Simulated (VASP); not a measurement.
Set up this calculation in VASP 6.6.1, as an ASE script.

| Property | Result |
| --- | --- |
| Task | single point |
| Functional | PBE |
| Dispersion | D4 |
| Potentials or basis | VASP PAW PBE potentials, release 64 (Sc_sv, Cr_pv) |
| Cutoff | 520 eV |
| k mesh | 8 × 8 × 5 |
| Occupations | tetrahedron |
| Spin | collinear spin, random start |
| Starting moments | [0.0, 0.0, -0.93, -1.95] μB |
| Hubbard terms | Cr d U = 4.5 eV, Sc d U = 5 eV |
| Further INCAR settings | PREC = Normal; LASPH = .FALSE.; ALGO = Normal; EDIFF = 1.00e-07; NBANDS = 35 |

The system is ScCr.

```
CELL_PARAMETERS angstrom
3.78446 0.00000 0.00000
-1.89223 3.27744 0.00000
0.00000 0.00000 5.73209
ATOMIC_POSITIONS crystal
Sc 0.66667 0.33333 0.88503
Sc 0.33333 0.66667 0.38503
Cr 0.66667 0.33333 0.48997
Cr 0.33333 0.66667 0.98997
```

The cell was built by a generator and needn't be a form met in nature.

The input as run:

run.py

```python
from ase import Atoms
from ase.calculators.vasp import Vasp
from ase.dft.bandgap import bandgap

atoms = Atoms(
    ['Sc', 'Sc', 'Cr', 'Cr'],
    cell=[[3.7844607, 0.0, 0.0], [-1.89223035, 3.27743911, 0.0], [0.0, 0.0, 5.73209097]],
    scaled_positions=[[0.66666667, 0.33333333, 0.88503098], [0.33333333, 0.66666667, 0.38503098], [0.66666667, 0.33333333, 0.48996899], [0.33333333, 0.66666667, 0.98996899]],
    pbc=True,
)
atoms.set_initial_magnetic_moments([0.0, 0.0, -0.93, -1.95])
calc = Vasp(
    directory='calc',
    xc='pbe',
    pp='PBE',
    setups='recommended',
    prec='Normal',
    encut=520,
    ediff=1e-07,
    ismear=-5,
    sigma=0.05,
    lreal=False,
    lasph=False,
    nelm=100,
    algo='Normal',
    isif=2,
    lwave=False,
    lcharg=False,
    ispin=2,
    lorbit=11,
    lmaxmix=4,
    ldautype=2,
    ldauprint=1,
    ivdw=13,
    ldau_luj={'Cr': {'L': 2, 'U': 4.5, 'J': 0}, 'Sc': {'L': 2, 'U': 5, 'J': 0}},
    kpts=[8, 8, 5],
    gamma=True,
    nbands=35,
)
atoms.calc = calc

print('energy (eV):', atoms.get_potential_energy())
print('free energy (eV):', atoms.get_potential_energy(force_consistent=True))
print('forces (eV/A):')
print(atoms.get_forces())
print('stress (eV/A^3, Voigt):', atoms.get_stress())
print('Fermi level (eV):', calc.get_fermi_level())
print('moment (muB):', atoms.get_magnetic_moment())
print('site moments (muB):', atoms.get_magnetic_moments())
gap, top, bottom = bandgap(calc)
print('band gap (eV):', gap, 'from (spin, k, band)', top, 'to', bottom)
```

Potentials or basis: VASP PAW PBE potentials, release 64 (Sc_sv, Cr_pv).

Launch:

```console
$ python run.py
```

It gave:

```
Pressure                                              : 43.0 GPa
Largest force                                         : 0.759 eV/Å
Band gap on the k mesh                                : none (metal or under the smearing width)
Net moment                                            : -7.92 μB per cell
Site moments                                          : Sc -0.17; Cr -3.94 μB
Valence electrons inside the program's atomic spheres : Sc 9.76; Cr 11.19
Dispersion energy per atom                            : -0.424 eV
```

Caveat: the pressure on the cell as given is tens of GPa; pairwise dispersion overbinds metals, which lowers pressure and volume; the U is typed as a test and isn't derived for this compound; tetrahedron occupations give inexact forces and stress in metals.

Wall time 4.6 min on 1 thread of Intel(R) Xeon(R) Platinum 8488C (Sapphire Rapids), on a shared host, peak memory 0.26 GiB.
